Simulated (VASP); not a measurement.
Computed with PBE GGA, VASP's PBE PAW potentials (set 64) (plane waves; VASP 6.6.1).

A VASP calculation is set up with these files.

File KPOINTS:
```
Automatic
0
G
7 7 7
```

INCAR:
```
SYSTEM = MgS
PREC = Accurate
ENCUT = 400
EDIFF = 1E-6
NELM = 100
ALGO = Normal
LREAL = .FALSE.
LASPH = .TRUE.
ISMEAR = 0
SIGMA = 0.05
GGA = PE
LWAVE = .FALSE.
LCHARG = .FALSE.
ISIF = 2
IBRION = 2
NSW = 40
EDIFFG = -0.01
```

### POSCAR
```
MgS
1
    0.0000000000     2.6000000000     2.6000000000
    2.6000000000     0.0000000000     2.6000000000
    2.6000000000     2.6000000000     0.0000000000
Mg S
1 1
Direct
 -0.0134615385   0.0134615385   0.0326923077
  0.5000000000   0.5000000000   0.5000000000
```

POTCAR, in this order: Mg S (PBE.64 set). Program: vasp_std.

The run wrote:

OSZICAR:
```
       N       E                     dE             d eps       ncg     rms          rms(c)
DAV:   1     0.169136465739E+02    0.16914E+02   -0.32489E+03  1744   0.646E+02
DAV:   2    -0.818289562237E+01   -0.25097E+02   -0.23417E+02  2272   0.962E+01
DAV:   3    -0.888465383223E+01   -0.70176E+00   -0.70176E+00  1896   0.213E+01
DAV:   4    -0.888757250751E+01   -0.29187E-02   -0.29187E-02  2616   0.152E+00
DAV:   5    -0.888757375965E+01   -0.12521E-05   -0.12521E-05  1944   0.309E-02    0.443E+00
DAV:   6    -0.851753659416E+01    0.37004E+00   -0.94965E-01  1632   0.485E+00    0.350E+00
DAV:   7    -0.847596738562E+01    0.41569E-01   -0.24216E-01  2008   0.263E+00    0.232E+00
DAV:   8    -0.847608426796E+01   -0.11688E-03   -0.13200E-02  1920   0.963E-01    0.866E-01
DAV:   9    -0.847591402059E+01    0.17025E-03   -0.52850E-04  1872   0.184E-01    0.258E-01
DAV:  10    -0.847595543881E+01   -0.41418E-04   -0.14667E-04  2272   0.813E-02    0.209E-02
DAV:  11    -0.847595225704E+01    0.31818E-05   -0.18765E-05  1896   0.225E-02    0.768E-03
DAV:  12    -0.847595230620E+01   -0.49159E-07   -0.39687E-07   984   0.533E-03
   1 F= -.84759523E+01 E0= -.84759523E+01  d E =-.847595E+01
       N       E                     dE             d eps       ncg     rms          rms(c)
DAV:   1    -0.848708417422E+01   -0.11132E-01   -0.50688E-01  1600   0.436E+00    0.280E-01
DAV:   2    -0.848853637511E+01   -0.14522E-02   -0.17138E-02  2008   0.117E+00    0.877E-02
DAV:   3    -0.848837939964E+01    0.15698E-03   -0.33906E-04  2248   0.132E-01    0.439E-02
DAV:   4    -0.848834477931E+01    0.34620E-04   -0.29127E-04  2152   0.108E-01    0.185E-02
DAV:   5    -0.848834514229E+01   -0.36298E-06   -0.31455E-05  1688   0.461E-02    0.133E-02
DAV:   6    -0.848834516055E+01   -0.18266E-07   -0.22149E-06  1824   0.134E-02
   2 F= -.84883452E+01 E0= -.84883452E+01  d E =-.123929E-01
       N       E                     dE             d eps       ncg     rms          rms(c)
DAV:   1    -0.849174363705E+01   -0.33985E-02   -0.34990E+00  1600   0.115E+01    0.752E-01
DAV:   2    -0.850175469692E+01   -0.10011E-01   -0.11795E-01  2024   0.306E+00    0.236E-01
DAV:   3    -0.850068664708E+01    0.10680E-02   -0.23037E-03  2232   0.344E-01    0.120E-01
DAV:   4    -0.850044923492E+01    0.23741E-03   -0.20224E-03  2144   0.284E-01    0.485E-02
DAV:   5    -0.850045176784E+01   -0.25329E-05   -0.21902E-04  1624   0.121E-01    0.349E-02
DAV:   6    -0.850045265561E+01   -0.88776E-06   -0.15991E-05  2104   0.359E-02    0.219E-02
DAV:   7    -0.850045256206E+01    0.93542E-07   -0.15455E-06  1040   0.865E-03
   3 F= -.85004526E+01 E0= -.85004526E+01  d E =-.245003E-01
       N       E                     dE             d eps       ncg     rms          rms(c)
DAV:   1    -0.850047965979E+01   -0.27004E-04   -0.16217E-02  1600   0.776E-01    0.465E-02
DAV:   2    -0.850052629213E+01   -0.46632E-04   -0.54945E-04  1976   0.209E-01    0.171E-02
DAV:   3    -0.850052134079E+01    0.49513E-05   -0.10544E-05  2240   0.235E-02    0.867E-03
DAV:   4    -0.850052015319E+01    0.11876E-05   -0.99544E-06  2080   0.199E-02    0.362E-03
DAV:   5    -0.850052016382E+01   -0.10626E-07   -0.86211E-07   864   0.802E-03
   4 F= -.85005202E+01 E0= -.85005202E+01  d E =-.245679E-01
       N       E                     dE             d eps       ncg     rms          rms(c)
DAV:   1    -0.850050575502E+01    0.14398E-04   -0.24284E-03  1600   0.301E-01    0.204E-02
DAV:   2    -0.850051276176E+01   -0.70067E-05   -0.82566E-05  2000   0.812E-02    0.555E-03
DAV:   3    -0.850051199171E+01    0.77005E-06   -0.17293E-06  2032   0.941E-03
   5 F= -.85005120E+01 E0= -.85005120E+01  d E =-.245597E-01
       N       E                     dE             d eps       ncg     rms          rms(c)
DAV:   1    -0.850052930505E+01   -0.16543E-04   -0.12881E-03  1600   0.219E-01    0.141E-02
DAV:   2    -0.850053308559E+01   -0.37805E-05   -0.44378E-05  2008   0.592E-02    0.453E-03
DAV:   3    -0.850053268106E+01    0.40453E-06   -0.83953E-07  1624   0.663E-03
   6 F= -.85005327E+01 E0= -.85005327E+01  d E =-.206894E-04
       N       E                     dE             d eps       ncg     rms          rms(c)
DAV:   1    -0.850053539969E+01   -0.23141E-05   -0.36465E-03  1600   0.368E-01    0.238E-02
DAV:   2    -0.850054585715E+01   -0.10457E-04   -0.12265E-04  2024   0.987E-02    0.702E-03
DAV:   3    -0.850054474664E+01    0.11105E-05   -0.24427E-06  2160   0.111E-02    0.353E-03
DAV:   4    -0.850054451371E+01    0.23293E-06   -0.18348E-06  1008   0.898E-03
   7 F= -.85005445E+01 E0= -.85005445E+01  d E =-.325220E-04
```

### OUTCAR
```
------------------------ aborting loop because EDIFF is reached ----------------------------------------
  FORCE on cell =-STRESS in cart. coord.  units (eV):
  Direction    XX          YY          ZZ          XY          YZ          ZX
  --------------------------------------------------------------------------------------
  Total        0.2277291      0.2275346      0.2276005     -0.0000374      0.0000000      0.0000000
  in kB       10.3795634     10.3706984     10.3736999     -0.0017038      0.0000000      0.0000000
  external PRESSURE =      10.3746539 kB  Pullay stress =       0.0000000 kB
  volume of cell :       35.15
      direct lattice vectors                 reciprocal lattice vectors
     0.000000000  2.600000000  2.600000000    -0.192307692  0.192307692  0.192307692
     2.600000000  0.000000000  2.600000000     0.192307692 -0.192307692  0.192307692
     2.600000000  2.600000000  0.000000000     0.192307692  0.192307692 -0.192307692
 POSITION                                       TOTAL-FORCE (eV/Angst)
 -----------------------------------------------------------------------------------
      0.06111      2.62520      2.60000        -0.006227     -0.001126      0.000000
      2.65889      2.62480      2.60000         0.006227      0.001126      0.000000
 -----------------------------------------------------------------------------------
    total drift:                               -0.000168      0.000197      0.000000
  FREE ENERGIE OF THE ION-ELECTRON SYSTEM (eV)
  ---------------------------------------------------
  free  energy   TOTEN  =        -8.5005445137 eV

  energy  without entropy=       -8.5005445137  energy(sigma->0) =       -8.50054451

 reached required accuracy - stopping structural energy minimisation
```
(Selected blocks of OUTCAR.)

CONTCAR:
```
MgS
   1.00000000000000
     0.0000000000000000    2.6000000000000001    2.6000000000000001
     2.6000000000000001    0.0000000000000000    2.6000000000000001
     2.6000000000000001    2.6000000000000001    0.0000000000000000
  Mg              S
     1     1
Direct
     0.9930941674379011    0.0069058325620988    0.0165983425645641
     0.4934442940620956    0.5065557059379043    0.5160939651354390
```

The compound is MgS in the rock salt structure. In the starting cell atoms are displaced from their ideal sites. This run relaxes the ions in a fixed cell. Symmetry was kept, so distortions that lower it aren't found.
